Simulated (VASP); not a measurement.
Method: PW91 GGA, VASP's PBE PAW potentials (set 64) (plane waves; VASP).

A VASP calculation is set up with these files.

File POSCAR:
```
SrS
3.010
  0.0000000000   1.0000000000   1.0000000000
  1.0000000000   0.0000000000   1.0000000000
  1.0000000000   1.0000000000   0.0000000000
Sr S
1 1
Cart
  0.0000000000   0.0000000000   0.0000000000
  1.0000000000   1.0000000000   1.0000000000
```

INCAR:
```
SYSTEM = SrS
PREC = Accurate
ENCUT = 400
EDIFF = 1E-6
NELM = 100
ALGO = Normal
LREAL = .FALSE.
LASPH = .TRUE.
ISMEAR = 0
SIGMA = 0.05
GGA = 91
LMAXMIX = 4
LWAVE = .FALSE.
LCHARG = .FALSE.
ISIF = 2
```

### KPOINTS
```
Automatic mesh
0
Gamma
7 7 7
0 0 0
```

POTCAR, in this order: Sr_sv S (PBE.64 set). Program: vasp_std.

What VASP printed:

OSZICAR:
```
       N       E                     dE             d eps       ncg     rms          rms(c)
DAV:   1     0.642222133787E+02    0.64222E+02   -0.67612E+03   480   0.991E+02
DAV:   2    -0.664785299602E+01   -0.70870E+02   -0.66010E+02   632   0.197E+02
DAV:   3    -0.104081006340E+02   -0.37602E+01   -0.37353E+01   628   0.438E+01
DAV:   4    -0.105779385983E+02   -0.16984E+00   -0.16975E+00   752   0.861E+00
DAV:   5    -0.105795431621E+02   -0.16046E-02   -0.16045E-02   624   0.893E-01    0.156E+01
DAV:   6    -0.101533197298E+02    0.42622E+00   -0.10008E+00   564   0.518E+00    0.108E+01
DAV:   7    -0.101533749838E+02   -0.55254E-04   -0.34291E-01   712   0.353E+00    0.406E+00
DAV:   8    -0.101540654624E+02   -0.69048E-03   -0.52560E-02   564   0.138E+00    0.725E-01
DAV:   9    -0.101537552734E+02    0.31019E-03   -0.26831E-03   612   0.355E-01    0.241E-01
DAV:  10    -0.101541997181E+02   -0.44444E-03   -0.46676E-04   584   0.155E-01    0.373E-02
DAV:  11    -0.101542226290E+02   -0.22911E-04   -0.63774E-05   600   0.556E-02    0.164E-02
DAV:  12    -0.101542273845E+02   -0.47555E-05   -0.87464E-06   604   0.237E-02    0.190E-02
DAV:  13    -0.101542275824E+02   -0.19789E-06   -0.52317E-07   416   0.550E-03
   1 F= -.10154228E+02 E0= -.10154228E+02  d E =-.534931E-21
```

**OUTCAR**
```
------------------------ aborting loop because EDIFF is reached ----------------------------------------
  FORCE on cell =-STRESS in cart. coord.  units (eV):
  Direction    XX          YY          ZZ          XY          YZ          ZX
  --------------------------------------------------------------------------------------
  Total        0.3101079      0.3101079      0.3101079      0.0000000      0.0000000      0.0000000
  in kB        9.1094862      9.1094862      9.1094862      0.0000000      0.0000000      0.0000000
  external PRESSURE =       9.1094862 kB  Pullay stress =       0.0000000 kB
  volume of cell :       54.54
      direct lattice vectors                 reciprocal lattice vectors
     0.000000000  3.010000000  3.010000000    -0.166112957  0.166112957  0.166112957
     3.010000000  0.000000000  3.010000000     0.166112957 -0.166112957  0.166112957
     3.010000000  3.010000000  0.000000000     0.166112957  0.166112957 -0.166112957
 POSITION                                       TOTAL-FORCE (eV/Angst)
 -----------------------------------------------------------------------------------
      0.00000      0.00000      0.00000         0.000000     -0.000000     -0.000000
      3.01000      3.01000      3.01000        -0.000000      0.000000      0.000000
 -----------------------------------------------------------------------------------
    total drift:                                0.000000      0.000000      0.000000
  FREE ENERGIE OF THE ION-ELECTRON SYSTEM (eV)
  ---------------------------------------------------
  free  energy   TOTEN  =       -10.1542275824 eV

  energy  without entropy=      -10.1542275824  energy(sigma->0) =      -10.15422758
```
(Selected blocks of OUTCAR.)

The compound is SrS in the rock salt structure. The cell was not relaxed at this level. The run is one of a series of settings (GGA = 91 against the base run), some of them coarse on purpose.
